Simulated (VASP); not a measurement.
Method: PBEsol GGA with spin-orbit coupling, VASP's PBE PAW potentials (set 64) (plane waves; VASP).

VASP input:

**KPOINTS_OPT**
```
k-points along high-symmetry lines
8
Line-mode
Reciprocal
  0.000000   0.000000   0.000000 ! GAMMA
  0.500000   0.000000   0.500000 ! X

  0.500000   0.000000   0.500000 ! X
  0.625000   0.250000   0.625000 ! U

  0.375000   0.375000   0.750000 ! K
  0.000000   0.000000   0.000000 ! GAMMA

  0.000000   0.000000   0.000000 ! GAMMA
  0.500000   0.500000   0.500000 ! L

  0.500000   0.500000   0.500000 ! L
  0.500000   0.250000   0.750000 ! W

  0.500000   0.250000   0.750000 ! W
  0.500000   0.000000   0.500000 ! X
```

### INCAR
```
SYSTEM = VN
PREC = Accurate
ENCUT = 520
EDIFF = 1E-6
NELM = 100
ALGO = Normal
LREAL = .FALSE.
LASPH = .TRUE.
ISMEAR = 0
SIGMA = 0.05
GGA = PS
LMAXMIX = 4
LWAVE = .FALSE.
LCHARG = .FALSE.
LSORBIT = .TRUE.
MAGMOM = 0 0 0 0 0 0
GGA_COMPAT = .FALSE.
```

POSCAR:
```
VN
1
    0.0000000000     2.0379495295     2.0379495295
    2.0379495295     0.0000000000     2.0379495295
    2.0379495295     2.0379495295     0.0000000000
V N
1 1
Direct
  0.0000000000   0.0000000000   0.0000000000
  0.5000000000   0.5000000000   0.5000000000
```

KPOINTS:
```
Automatic mesh
0
Gamma
14 14 14
0 0 0
```

POTCAR, in this order: V_sv N (PBE.64 set). Program: vasp_ncl.

What VASP printed:

File OSZICAR:
```
       N       E                     dE             d eps       ncg     rms          rms(c)
DAV:   1     0.211304441635E+03    0.21130E+03   -0.99947E+03  5416   0.160E+03
DAV:   2    -0.106740334108E+02   -0.22198E+03   -0.21352E+03  5610   0.498E+02
DAV:   3    -0.254019673890E+02   -0.14728E+02   -0.14338E+02  5876   0.131E+02
DAV:   4    -0.257535677359E+02   -0.35160E+00   -0.34559E+00  6234   0.187E+01
DAV:   5    -0.257583627656E+02   -0.47950E-02   -0.47908E-02  5886   0.198E+00    0.328E+01
DAV:   6    -0.215027392475E+02    0.42556E+01   -0.29989E+01  6282   0.736E+01    0.903E+00
DAV:   7    -0.206932656875E+02    0.80947E+00   -0.77081E+00  5694   0.381E+01    0.114E+01
DAV:   8    -0.205761260062E+02    0.11714E+00   -0.66783E-01  5592   0.106E+01    0.340E+00
DAV:   9    -0.205780681296E+02   -0.19421E-02   -0.70200E-02  5832   0.344E+00    0.126E+00
DAV:  10    -0.205688387492E+02    0.92294E-02   -0.34079E-02  5540   0.308E+00    0.286E-01
DAV:  11    -0.205684973147E+02    0.34143E-03   -0.14522E-03  5616   0.436E-01    0.848E-02
DAV:  12    -0.205684960363E+02    0.12784E-05   -0.36244E-04  5932   0.167E-01    0.434E-02
DAV:  13    -0.205684728820E+02    0.23154E-04   -0.47378E-05  5132   0.704E-02    0.203E-02
DAV:  14    -0.205684693669E+02    0.35151E-05   -0.20555E-05  5296   0.393E-02    0.246E-02
DAV:  15    -0.205684673115E+02    0.20554E-05   -0.56360E-06  5508   0.295E-02    0.287E-03
DAV:  16    -0.205684672982E+02    0.13312E-07   -0.11458E-07  2704   0.501E-03
   1 F= -.20568467E+02 E0= -.20567526E+02  d E =-.188201E-02  mag=    -0.0000    -0.0000     0.0000
       N       E                     dE             ncg
```

**OUTCAR**
```
------------------------ aborting loop because EDIFF is reached ----------------------------------------
  FORCE on cell =-STRESS in cart. coord.  units (eV):
  Direction    XX          YY          ZZ          XY          YZ          ZX
  --------------------------------------------------------------------------------------
  Total        0.0036969      0.0036969      0.0036969      0.0000000     -0.0000000      0.0000000
  in kB        0.3498973      0.3498973      0.3498973      0.0000000     -0.0000000      0.0000000
  external PRESSURE =       0.3498973 kB  Pullay stress =       0.0000000 kB
  volume of cell :       16.93
      direct lattice vectors                 reciprocal lattice vectors
     0.000000000  2.037949530  2.037949530    -0.245344643  0.245344643  0.245344643
     2.037949530  0.000000000  2.037949530     0.245344643 -0.245344643  0.245344643
     2.037949530  2.037949530  0.000000000     0.245344643  0.245344643 -0.245344643
  FREE ENERGIE OF THE ION-ELECTRON SYSTEM (eV)
  ---------------------------------------------------
  free  energy   TOTEN  =       -20.5684672982 eV

  energy  without entropy=      -20.5665852856  energy(sigma->0) =      -20.56752629

 Ion:    1  E_soc:     -0.0163973

 Ion:    2  E_soc:     -0.0000951
```
(Selected blocks of OUTCAR.)

The compound is VN in the rock salt structure, which distorts at low temperature. It was relaxed first. VASP warned that the highest band is occupied, so more bands are needed.
